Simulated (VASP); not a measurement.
Output of a VASP run:

File OSZICAR:
```
       N       E                     dE             d eps       ncg     rms          rms(c)
DAV:   1     0.163414948613E+03    0.16341E+03   -0.95847E+03  1321   0.125E+03
DAV:   2     0.297792968976E+01   -0.16044E+03   -0.15775E+03  1445   0.325E+02
DAV:   3    -0.132001589741E+02   -0.16178E+02   -0.15765E+02  1608   0.106E+02
DAV:   4    -0.136178725967E+02   -0.41771E+00   -0.41741E+00  1686   0.186E+01
DAV:   5    -0.136288895085E+02   -0.11017E-01   -0.11015E-01  2044   0.273E+00    0.866E+00
DAV:   6    -0.131056612827E+02    0.52323E+00   -0.12961E+00  1970   0.126E+01    0.627E+00
DAV:   7    -0.130746675964E+02    0.30994E-01   -0.32782E-01  1736   0.394E+00    0.214E+00
DAV:   8    -0.130736871706E+02    0.98043E-03   -0.31119E-02  1705   0.187E+00    0.630E-01
DAV:   9    -0.130740645729E+02   -0.37740E-03   -0.32438E-03  1736   0.426E-01    0.158E-01
DAV:  10    -0.130740766523E+02   -0.12079E-04   -0.45633E-04  1804   0.171E-01    0.708E-02
DAV:  11    -0.130741222997E+02   -0.45647E-04   -0.77336E-05  1569   0.562E-02    0.167E-02
DAV:  12    -0.130741317816E+02   -0.94819E-05   -0.11994E-05  1847   0.233E-02    0.143E-02
DAV:  13    -0.130741346943E+02   -0.29127E-05   -0.39149E-06  1383   0.155E-02    0.622E-03
DAV:  14    -0.130741348928E+02   -0.19854E-06   -0.35350E-07  1267   0.433E-03
   1 F= -.13074135E+02 E0= -.13074135E+02  d E =-.140586E-10
```

### OUTCAR
```
------------------------ aborting loop because EDIFF is reached ----------------------------------------
  FORCE on cell =-STRESS in cart. coord.  units (eV):
  Direction    XX          YY          ZZ          XY          YZ          ZX
  --------------------------------------------------------------------------------------
  Total        1.1666283      1.2881658      1.0555782     -0.0728700      0.2835018      0.2807995
  in kB       25.6657732     28.3395939     23.2226766     -1.6031376      6.2370273      6.1775779
  external PRESSURE =      25.7426812 kB  Pullay stress =       0.0000000 kB
  volume of cell :       72.83
      direct lattice vectors                 reciprocal lattice vectors
     3.674310000  0.000000000  0.000000000     0.272159943  0.157131607  0.000000000
    -1.837155000  3.182046000  0.000000000     0.000000000  0.314263213  0.000000000
     0.000000000  0.000000000  6.228830000     0.000000000  0.000000000  0.160543794
  FREE ENERGIE OF THE ION-ELECTRON SYSTEM (eV)
  ---------------------------------------------------
  free  energy   TOTEN  =       -13.0741348928 eV

  energy  without entropy=      -13.0741348928  energy(sigma->0) =      -13.07413489
```
(Selected blocks of OUTCAR.)

File POSCAR:
```
SnS2
1
    3.6743100000     0.0000000000     0.0000000000
   -1.8371550000     3.1820460000     0.0000000000
    0.0000000000     0.0000000000     6.2288300000
Sn S
1 2
Direct
 -0.0036440000  -0.0020110000  -0.0106320000
  0.3270300000   0.6615770000   0.2383340000
  0.6766140000   0.3404340000   0.7722970000
```

Question: Write an INCAR and KPOINTS that could have produced this output.

Answer: This is not unique; one that fits is the input of the run itself, PBE GGA, plane waves, VASP's PBE PAW potentials (set 64).

### INCAR
```
# general
SYSTEM  = SnS2
PREC    = Accurate
ENCUT   = 300
LREAL   = .False.
LASPH   = .True.

# electronic loop
EDIFF   = 1E-6
NELM    = 100
ALGO    = Normal
LMAXMIX = 4

# smearing
ISMEAR  = -1
SIGMA   = 0.02

# functional
GGA     = PE

# ions
ISIF    = 2

# output
LWAVE   = .False.
LCHARG  = .False.
```

File KPOINTS:
```
Regular mesh
0
Gamma
5 5 3
0 0 0
```

POTCAR, in this order: Sn_d S (PBE.64 set). Program: vasp_std.

At this cut-off the stress carries a Pulay error, which pulls relaxed volumes low.

The structure comes from a computed database's SnS2 entry; how it stands against other phases isn't given here. The cell was not relaxed at this level, atoms are displaced from their ideal sites.
